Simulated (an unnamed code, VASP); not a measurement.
# W (W(100) film of 2 layers) in two plane-wave programs

Wanted: the spread between two codes on one cell, functional and k mesh. Of the first pair: The structure shown is the start of the unnamed-code relaxation below; VASP solves that cell, so the two are compared at the walk's first step.

Method: plane waves, with VASP 6.6.1 beside it; PBE, in the unnamed code.

## Step 1: The starting structure

The cell holds 2 atoms: 2 W. Cell: a = 3.160 Å, b = 3.160 Å, c = 26.960 Å, α = 90.0°, β = 90.0°, γ = 90.0°. It derives from W. Vacuum lies along c. The height across the vacuum is the one that the program set for its solve, not the one typed.

## Step 2: unnamed code: relaxation, PBE

The unnamed code runs on its default PAW (the set named soft_2) files.

The two programs are compared at the cell with which this relaxation starts, whose forces are those of its first step.

File input.yaml:

```yaml
crystal:
  lattice:
    - [3.16, 0.0, 0.0]
    - [0.0, 3.16, 0.0]
    - [0.0, 0.0, 12.58]
  atoms:
    - { symbol: W, position: [0.0, 0.0, 0.43720191] }
    - { symbol: W, position: [0.5, 0.5, 0.56279809] }
  periodic: [true, true, false]
kpoints:
  mp_grid: { grid: [6, 6, 1] }
hamiltonian:
  xc: pbe
scf:
  occupations: { method: gaussian, width: 0.1 }
output:
  forces: true
  stress: true
  eigenvalues: true
relax:
  adjacent_minimum: "off"
  f_tol: 0.05
  max_steps: 80
  cell: { stress_2d_tol: 0.02 }
```

The run is started by

```bash
dft run input.yaml --threads 4 --pin off --max-ram 16384MiB --backend cpu --events-out ev --progress --plain --runs-dir out
```

Numbers of over 12 decimals in the logs are rounded to 6 here.

The program printed:

```text
Warning: crystal.periodic: the lattice vector that does not repeat stood 0.000° off the slab's normal, 12.580 Å along it as the deck builds it. The run solves the slab on a vector along the normal, 26.960 Å long, with every atom where it was (on the deck's vector they left 11.00 Å outside them, and the widest stretch free of ions among them is 1.58 Å). A fractional position that the run reports is one of the run's ce [...]
The last accepted step is kept in <dir> (removed where the run ends without a failure and the disk answers)
crystal.periodic: the lattice vector that does not repeat stood 0.000° off the slab's normal, 12.580 Å along it as the deck builds it. The run solves the slab on a vector along the normal, 26.960 Å long, with every atom where it was (on the deck's vector they left 11.00 Å outside them, and the widest stretch free of ions among them is 1.58 Å). A fractional position that the run reports is one of the run's cell, which [...]
Engine: dft, aarch64-unknown-linux-gnu
Pseudopotentials: kind: paw
Pseudopotential: W, paw, valence charge 14, recommended cutoff 420 eV (normal), W.paw
Functional definition: PBE
  parameter kappa = 0.804
  parameter beta = 0.066725
  exchange = pbe_x(kappa = kappa, mu = beta*pi^2/3)
  correlation = pbe_c(beta = beta)
Crystal: 2 atoms, lattice volume = 269.212 Å³
Basis set: ecut = 420 eV, 5299 PW (Γ), exchange–correlation on 48×48×384 points (8 copies of the dense FFT grid, shifted against one another)
Bands: 18, of which v1, the nominal top of the filled ones, is band 14 counted from 1 (13 counted from 0)
Symmetry: 16 space group operations
Space group: P4/nmm (ITA 129), of the structure as read, at distance tolerance 6.5e-5 Å
k-points: 10 of 36
Non-local potential: W, projectors of the file, l = 0: 3, l = 1: 2, l = 2: 2, l = 3: 1
PAW form: soft (Blöchl's): semilocal exchange-correlation on the pseudo side does not see the compensation charge
PAW one-centre angular grid: W, 590 points (default); XC on 64 Gauss nodes
Initial density: superposition of atomic densities (neutral atoms: chi_scale 0, normalization atom), corrected by the library's trained network
Initial wavefunctions: pseudopotential atomic-orbital guess
Functional: x = pbe(κ = 0.804, μ = 0.219515), c = pbe(β = 0.066725)
SCF iter   1: F=—  HF=-20764.674473 eV  |F-HF|=—  |Δ(HF+E_count)|=         —  Δρ=4.64e-3  dr2=7.49e-2  ethr=1.77e-3  ⟨swp⟩=9.6  Hψ=1254  notcnv=0
preconditioner: auto → LDOS  [metal: Δε(μ)=0.075 eV  Ē_g=3.349 eV  σ=0.100 eV  W_gap=0.40  n_scr=16 (ndim 8)  ℏωp=7.8 eV  f_vac=0.766  D(μ)=6.30/eV (n_scr^D=36)  β→1.0]
SCF iter   2: F=—  HF=-20764.670243 eV  |F-HF|=—  |Δ(HF+E_count)|=   4.23e-3  Δρ=2.96e-3  dr2=3.10e-2  ethr=2.67e-4  ⟨swp⟩=3.9  Hψ=520  notcnv=0  defer=2
SCF iter   3: F=—  HF=-20764.666484 eV  |F-HF|=—  |Δ(HF+E_count)|=   3.76e-3  Δρ=8.19e-4  dr2=3.17e-3  ethr=1.11e-4  ⟨swp⟩=3.9  Hψ=418  notcnv=0  defer=2
[...]
SCF iter   4: F=—  HF=-20765.402577 eV  |F-HF|=—  |Δ(HF+E_count)|=   1.25e-4  Δρ=3.02e-5  dr2=1.05e-6  ethr=2.22e-7  ⟨swp⟩=3.7  Hψ=397  notcnv=0
SCF iter   5: F=-20765.402582 eV  HF=-20765.402582 eV  |F-HF|=2.89e-7  |Δ(HF+E_count)|=   4.62e-6  Δρ=5.84e-6  dr2=7.96e-8  ethr=7.14e-10  ⟨swp⟩=14.5  Hψ=1285  notcnv=0
SCF 3 converged in 5 iterations: F = -20765.402582 eV  dr2 = 7.96e-8
relax step   3: F+E_penalty+E_count = -20765.40258204 eV  Δ(F+E_penalty+E_count) = -3.307e-2 eV  max|allowed force component| = 1.494e-1 eV/Å  Δτ_max = 0.0073 Å  P = -0.106 N/m  Ω = 268.974 Å³  energy of the carried Pulay correction = +9.630e-6 eV  fix = [c, alpha, beta]  reactions: c +0.000 N/m  (5 SCF iters, dr2 threshold 2.00e-7 eV, accepted)
[...]
relax step   4: F+E_penalty+E_count = -20765.39511865 eV  Δ(F+E_penalty+E_count) = +7.463e-3 eV  max|allowed force component| = 4.182e-1 eV/Å  Δτ_max = 0.0206 Å  P = -0.343 N/m  Ω = 272.223 Å³  energy of the carried Pulay correction = -1.213e-4 eV  fix = [c, alpha, beta]  (6 SCF iters, dr2 threshold 2.00e-7 eV, rejected (line search))
[...]
relax step   5: F+E_penalty+E_count = -20765.40318817 eV  Δ(F+E_penalty+E_count) = -6.061e-4 eV  max|allowed force component| = 1.151e-3 eV/Å  Δτ_max = 0.0045 Å  P = -0.013 N/m  Ω = 269.352 Å³  energy of the carried Pulay correction = -5.673e-6 eV  fix = [c, alpha, beta]  reactions: c +0.000 N/m  (9 SCF iters, accepted)
[...]
relax step   6: F+E_penalty+E_count = -20765.40319293 eV  Δ(F+E_penalty+E_count) = -4.760e-6 eV  max|allowed force component| = 1.148e-3 eV/Å  Δτ_max = 0.0000 Å  P = -0.008 N/m  Ω = 269.352 Å³  fix = [c, alpha, beta]  reactions: c +0.000 N/m  stress off target by 8.35e-3 N/m on what of the cell is left free  SCF on the basis re-selected at this cell (its energy is not comparable with the rows above)  (4 SCF iters)
basis re-selected at this cell: Δ(F+E_penalty+E_count) = -4.760e-6 eV, ΔP = +0.005 N/m vs the last step (what re-selecting the basis moved, of the pressure what is left beyond the Pulay correction that the steps carried, after the strain that the cell walked since its last selection, with what the two solves' SCF thresholds leave and, on support functions, any second-order correction that the steps lacked; it is no m [...]
SCF converged after 4 iterations
Free energy (F): -20765.403193 eV
Harris-Foulkes:  -20765.403193 eV  (|F-HF|=8.15e-10)
Internal energy: -20765.396746 eV  (E = F + TS)
E sigma→0 (E₀):  -20765.399970 eV
Entropy (-TS):   -0.006447 eV (-3.223 meV/atom)
Fermi energy:    -4.113231 eV
--- Per-component energies (eV) ---
  E_band       = -894.392546
  E_kinetic    = 894.756061
  E_local      = -43107.854864  (includes V_loc(G=0)·N_el)
  E_nonlocal   = 6.838570
  E_hartree    = 21016.898316
  E_xc         = -529.058425
  E_vxc        = -471.196368  (∫ρ·V_xc dr)
  E_paw        = -17125.977634  (= ΣΔE_a)
  E_vpaw       = -250.732539  (= ΣTr[D̂ρ^β])
  E_aug_tail   = -0.000124  (compensation charges beyond the density's cutoff)
  E_ewald      = 18079.001355
  E_smearing   = -0.006447  (= −TS)
  E_closure    = 0.000000  (closes the sum)
  Σ components = -20765.403193   (vs F -20765.403193, Δ=0.00e0)
--- Forces (eV/Å), atoms counted from 1 ---
  atom   1  W      0.00000000     0.00000000    -0.00114839
  atom   2  W      0.00000000     0.00000000     0.00114839
  max |Σ_I F_I| component: 2.17e-19 eV/Å
--- 2D stress c σ (N/m, compression-positive) ---
       -0.008352       0.000000       0.000000
        0.000000      -0.008352       0.000000
        0.000000       0.000000       0.000000
  P = ½ c Tr σ = -0.0084 N/m
--- Band table (eV; the first three rows and the last of 10) ---
  k-point 0: bands = [... 10 lower, -7.4881, -5.0547, -4.5690, -4.0397, -3.9145, -3.9145, -2.6114, -2.2213]
  k-point 1: bands = [... 10 lower, -7.3648, -5.6400, -4.8928, -4.5415, -4.3518, -3.1216, -2.8733, -1.2833]
  k-point 2: bands = [... 10 lower, -6.2103, -6.1569, -5.9685, -5.3225, -3.9155, -1.9521, -1.6242, -0.8483]
  k-point 9: bands = [... 10 lower, -5.8434, -5.8434, -4.3071, -4.3071, -2.2531, -2.2531, -0.6760, -0.6760]
--- Relaxed structure (5 steps of the walk, 4 accepted, 1 SCFs on fresh bases) ---
  F+E_penalty+E_count = -20765.40319293 eV   max|allowed force component| = 1.148e-3 eV/Å   (the final SCF, on the basis selected at the relaxed cell)
  cell:  # Å, volume = 269.3517 Å³
    - [3.160821, 0, 0.0]
    - [0, 3.160821, 0.0]
    - [0.0, 0.0, 26.960000]
  atoms:
    - { symbol: W, position: [0.0, 0.0, 0.211138] }
    - { symbol: W, position: [0.500000, 0.500000, 0.255479] }
```

Run time: 5.9 s. Hardware: 4 threads of Arm Neoverse V2, shared host; peak memory 0.5 GiB.

## Step 3: VASP: single point, PBE, start cell, pair 1

The same cell, functional, mesh and smearing now go to VASP, with its own data sets.

Lines of VASP's logs that name or quote its potential files are left out.

File INCAR:

```
SYSTEM = W
PREC = Accurate
ENCUT = 520
EDIFF = 1E-06
NELM = 120
ISMEAR = 0
SIGMA = 0.1
LREAL = .FALSE.
ALGO = Normal
GGA = PE
NBANDS = 12
LASPH = .TRUE.
LORBIT = 11
LWAVE = .FALSE.
LCHARG = .FALSE.
ISIF = 2
LDIPOL = .TRUE.
IDIPOL = 3
DIPOL = 0.5 0.5 0.233
LVHAR = .TRUE.
GGA_COMPAT = .FALSE.
NELMDL = -8
KPAR = 2
```

File POSCAR:

```
W
1.0
    3.1600000000      0.0000000000      0.0000000000
    0.0000000000      3.1600000000      0.0000000000
    0.0000000000      0.0000000000     26.9600000000
W
2
Direct
    0.0000000000      1.0000000000      0.2040059347
    0.5000000000      0.5000000000      0.2626112760
```

File KPOINTS:

```
Automatic mesh
0
Gamma
6 6 1
0 0 0
```

PAW data sets: W (PBE family, release 64).

The run is started by

```bash
mpirun -np 2 vasp_std
```

The program printed:

```text
[banner, memory and clock lines left out]
running    2 mpi-ranks, on    1 nodes
 distrk:  each k-point on    1 cores,    2 groups
 distr:  one band on    1 cores,    1 groups

 POSCAR found type information on POSCAR W
 POSCAR found :  1 types and       2 ions
 LDA part: xc-table for (Slater+PW92), standard interpolation
 POSCAR, INCAR and KPOINTS ok, starting setup
 FFT: planning ... GRIDC
 FFT: planning ... GRID_SOFT
 FFT: planning ... GRID
 WAVECAR not read
 entering main loop
       N       E                     dE             d eps       ncg     rms          rms(c)
DAV:   1     0.535816000201E+02    0.53582E+02   -0.32218E+03   240   0.652E+02
DAV:   2    -0.127452351713E+02   -0.66327E+02   -0.59289E+02   412   0.990E+01
DAV:   3    -0.227361692981E+02   -0.99909E+01   -0.96130E+01   352   0.496E+01
DAV:   4    -0.231553714642E+02   -0.41920E+00   -0.35148E+00   368   0.991E+00
DAV:   5    -0.231799483414E+02   -0.24577E-01   -0.22334E-01   332   0.155E+00
DAV:   6    -0.231817687594E+02   -0.18204E-02   -0.17977E-02   344   0.228E-01
DAV:   7    -0.231818053882E+02   -0.36629E-04   -0.35796E-04   328   0.349E-02
DAV:   8    -0.231818067363E+02   -0.13480E-05   -0.13483E-05   304   0.660E-03    0.183E+01
DAV:   9    -0.213417221862E+02    0.18401E+01   -0.36319E+00   268   0.883E+00    0.825E+00
DAV:  10    -0.209862498229E+02    0.35547E+00   -0.16083E+00   264   0.719E+00    0.703E-01
DAV:  11    -0.209825681077E+02    0.36817E-02   -0.87049E-02   272   0.146E+00    0.291E-01
DAV:  12    -0.209792400013E+02    0.33281E-02   -0.26845E-02   296   0.591E-01    0.169E-01
DAV:  13    -0.209783088340E+02    0.93117E-03   -0.61474E-03   284   0.352E-01    0.429E-02
DAV:  14    -0.209780698909E+02    0.23894E-03   -0.97948E-04   304   0.139E-01    0.369E-02
DAV:  15    -0.209780829467E+02   -0.13056E-04   -0.28232E-04   324   0.515E-02    0.187E-02
DAV:  16    -0.209783196720E+02   -0.23673E-03   -0.14051E-04   260   0.555E-02    0.138E-02
DAV:  17    -0.209784741390E+02   -0.15447E-03   -0.39744E-05   284   0.299E-02    0.460E-03
DAV:  18    -0.209786022181E+02   -0.12808E-03   -0.17919E-05   300   0.187E-02    0.294E-03
DAV:  19    -0.209786603533E+02   -0.58135E-04   -0.23174E-06   268   0.684E-03    0.158E-03
DAV:  20    -0.209786890763E+02   -0.28723E-04   -0.21050E-06   256   0.376E-03    0.694E-04
DAV:  21    -0.209787064864E+02   -0.17410E-04   -0.99134E-07   232   0.236E-03    0.407E-04
DAV:  22    -0.209787125343E+02   -0.60479E-05   -0.32352E-07   236   0.129E-03    0.172E-04
DAV:  23    -0.209787156321E+02   -0.30978E-05   -0.16427E-07   208   0.896E-04    0.634E-05
DAV:  24    -0.209787161919E+02   -0.55982E-06   -0.23503E-08   176   0.411E-04
   1 F= -.20978716E+02 E0= -.20962271E+02  d E =-.328900E-01
```

From OUTCAR (step 3):

```text
ion  position               nearest neighbor table
   1  0.000  0.000  0.204-   2 2.74   2 2.74   2 2.74   2 2.74
   2  0.500  0.500  0.263-   1 2.74   1 2.74   1 2.74   1 2.74

  LATTYP: Found a simple tetragonal cell.
 ALAT       =     3.1600000000
 C/A-ratio  =     8.5316455696

 Subroutine GETGRP returns: Found 16 space group operations
 (whereof  8 operations were pure point group operations)

The static configuration has the point symmetry C_4v.
 The point group associated with its full space group is D_4h.

 Found     10 irreducible k-points:

   k-points           NKPTS =     10   k-points in BZ     NKDIM =     10   number of bands    NBANDS=     12

   dimension x,y,z NGX =    24 NGY =   24 NGZ =  210
   dimension x,y,z NGXF=    48 NGYF=   48 NGZF=  420

   ENCUT  =  520.0 eV  38.22 Ry    6.18 a.u.   5.88  5.88 50.13*2*pi/ulx,y,z

   NELECT =      12.0000    total number of electrons

 k-points in reciprocal lattice and weights: Automatic mesh
   0.00000000  0.00000000  0.00000000       0.028
   0.16666667  0.00000000  0.00000000       0.111
   0.33333333  0.00000000  0.00000000       0.111
   0.50000000  0.00000000  0.00000000       0.056
   0.16666667  0.16666667  0.00000000       0.111
   0.33333333  0.16666667  0.00000000       0.222
   0.50000000  0.16666667  0.00000000       0.111
   0.33333333  0.33333333  0.00000000       0.111
   0.50000000  0.33333333  0.00000000       0.111
   0.50000000  0.50000000  0.00000000       0.028

 dipolmoment           0.000000      0.000000      0.000004 electrons x Angstroem

 average (electrostatic) potential at core
       1 -48.2856       2 -48.2856

 E-fermi :  -2.6810

 k-point     1 :       0.0000    0.0000    0.0000
  band No.  band energies     occupation
    ...
      2      -6.4417      2.00000
      3      -6.3687      2.00000
      4      -3.4937      2.00000
      5      -2.7908      1.87948
      6      -2.7908      1.87948
      7      -2.6260      0.43611
      8      -2.3686      0.00001
      9      -1.9370      0.00000
     10      -0.1314      0.00000
     11      -0.1314      0.00000
    ...

 k-point     2 :       0.1667    0.0000    0.0000
  band No.  band energies     occupation
    ...
      3      -5.7274      2.00000
      4      -3.6344      2.00000
      5      -3.0874      2.00000
      6      -2.9517      1.99987
      7      -2.6441      0.60196
      8      -2.1910      0.00000
      9      -2.0561      0.00000
     10      -0.3674      0.00000
     11       0.4854      0.00000
     12       0.8322      0.00000

 k-point     3 :       0.3333    0.0000    0.0000
  band No.  band energies     occupation
    ...
      3      -4.2372      2.00000
      4      -3.8738      2.00000
      5      -3.4598      2.00000
      6      -3.3963      2.00000
      7      -3.1831      2.00000
      8      -1.1296      0.00000
      9      -1.1084      0.00000
     10      -0.8803      0.00000
     11       0.6634      0.00000
     12       1.0021      0.00000

  Total       -8.1838397     -8.1838397     -5.3615861      0.0000000      0.0000000      0.0000000
  in kB      -48.7050110    -48.7050110    -31.9087516      0.0000000      0.0000000      0.0000000
  external PRESSURE =     -43.1062579 kB  Pullay stress =       0.0000000 kB

  energy-cutoff  :      520.00
  volume of cell :      269.21
      direct lattice vectors                 reciprocal lattice vectors
     3.160000000  0.000000000  0.000000000     0.316455696  0.000000000  0.000000000
     0.000000000  3.160000000  0.000000000     0.000000000  0.316455696  0.000000000
     0.000000000  0.000000000 26.960000000     0.000000000  0.000000000  0.037091988

 POSITION                                       TOTAL-FORCE (eV/Angst)
 -----------------------------------------------------------------------------------
      0.00000      0.00000      5.50000        -0.000000     -0.000000      3.382886
      1.58000      1.58000      7.08000         0.000000      0.000000     -3.382886
 -----------------------------------------------------------------------------------
    total drift:                                0.000000     -0.000000      0.000029

  FREE ENERGIE OF THE ION-ELECTRON SYSTEM (eV)
  ---------------------------------------------------
  free  energy   TOTEN  =       -20.9787161919 eV

  energy  without entropy=      -20.9458262227  energy(sigma->0) =      -20.96227121

 vacuum level on the upper side and lower side of the slab         1.466         1.466

 total charge
# of ion       s       p       d       tot
------------------------------------------
    1        0.653   0.370   3.948   4.971
    2        0.653   0.370   3.948   4.971
--------------------------------------------------
tot          1.306   0.740   7.897   9.943

[... 3 further parts left out ...]
```

The run ends at a pressure of -4.31 GPa, with forces up to 3.4 eV/Å.

## Step 4: Side by side

Known differences besides the potentials themselves: the unnamed code cuts the interaction across the vacuum, VASP repeats the sheet with a dipole correction (LDIPOL); the data sets hold 28 valence electrons in the unnamed code (on its default PAW (the set named soft_2) files) and 12 in VASP; the cutoff is 420 eV in the unnamed code and 520 eV in VASP. Total energies have different zeros and are not compared.

Forces (eV/Å; atoms numbered as in POSCAR):

```
atom       unnamed x, y, z          VASP x, y, z
  W1   0.000, 0.000, 3.115   0.000, 0.000, 3.383
  W2  0.000, 0.000, -3.115  0.000, 0.000, -3.383
```

The forces differ by 154 meV/Å r.m.s., which is 7.9 % of the r.m.s. force of 1.953 eV/Å (both taken over all components). Where the cell holds vacuum, a pressure given here is an average over it and none of the material.

## Step 5: Other set-ups

Further runs change the set-up of one program: the unnamed code's method, potentials or start, or VASP's data sets, cutoff or form of LDA. The table gives that difference for each run.

```
                                                run  r.m.s. force difference (meV/Å)
                                           as above                              154
VASP with the data sets W_sv and a cutoff of 400 eV                              6.3
```

## Step 6: unnamed code: relaxation, PBE

This run makes the geometry at which the two programs are then compared.

The structure compared here is the end of the unnamed-code relaxation.

This is the run of step 2 again, met here at its other cell.

## Step 7: VASP: single point, PBE, relaxed cell, pair 2

The same cell, functional, mesh and smearing now go to VASP, with its own data sets.

INCAR is that of step 3.

File POSCAR:

```
W
1.0
    3.1608210430      0.0000000000      0.0000000000
    0.0000000000      3.1608210430      0.0000000000
    0.0000000000      0.0000000000     26.9599998888
W
2
Direct
    0.0000000000      0.0000000000      0.2111377840
    0.5000000000      0.5000000000      0.2554794286
```

KPOINTS is that of step 3.

The run is started by

```bash
mpirun -np 2 vasp_std
```

The program printed:

```text
[... set-up lines as in an earlier step ...]
 entering main loop
       N       E                     dE             d eps       ncg     rms          rms(c)
DAV:   1     0.615875088203E+02    0.61588E+02   -0.32948E+03   240   0.654E+02
DAV:   2    -0.137732555363E+02   -0.75361E+02   -0.65485E+02   428   0.102E+02
DAV:   3    -0.235223764300E+02   -0.97491E+01   -0.94445E+01   328   0.515E+01
DAV:   4    -0.237729640396E+02   -0.25059E+00   -0.24701E+00   376   0.966E+00
[...]
DAV:  22    -0.218474607778E+02   -0.41859E-05   -0.34007E-07   252   0.105E-03    0.263E-04
DAV:  23    -0.218474620971E+02   -0.13193E-05   -0.45820E-08   212   0.545E-04    0.162E-04
DAV:  24    -0.218474622738E+02   -0.17669E-06   -0.47665E-09   188   0.231E-04
   1 F= -.21847462E+02 E0= -.21844315E+02  d E =-.629406E-02
```

OUTCAR, selected parts (step 7):

```text
  Total       -1.0236758     -1.0236758     -0.5321982      0.0000000      0.0000000      0.0000000
  in kB       -6.0891030     -6.0891030     -3.1656601      0.0000000      0.0000000      0.0000000
  external PRESSURE =      -5.1146220 kB  Pullay stress =       0.0000000 kB

 POSITION                                       TOTAL-FORCE (eV/Angst)
 -----------------------------------------------------------------------------------
      0.00000      0.00000      5.69227         0.000000      0.000000      0.434365
      1.58041      1.58041      6.88773         0.000000     -0.000000     -0.434365
 -----------------------------------------------------------------------------------
    total drift:                                0.000000     -0.000000      0.000023

  FREE ENERGIE OF THE ION-ELECTRON SYSTEM (eV)
  ---------------------------------------------------
  free  energy   TOTEN  =       -21.8474622738 eV

  energy  without entropy=      -21.8411682091  energy(sigma->0) =      -21.84431524

[... 1 part as in an earlier step ...]

[... 2 further parts left out ...]
[key lines of the parts left out:]
E-fermi :  -2.6920
```

The run ends at a pressure of -0.51 GPa, with forces up to 0.43 eV/Å.

(Continued in part 2 of 2.)

[Lines on the potential files, build, host, timing and source positions are cut from VASP's logs without a mark.]

[Logs are printed without paths, hosts, clocks, repeated set-up lines and the standing remarks that a program may print on its own settings, such as how far it seeks lower states.]

[Hosts, paths, dates, database ids (printed as entryN), source tags and the programs' standing remarks are cut or masked in the printed files.]

[VASP runs that did not converge can be left out without a line of their own.]
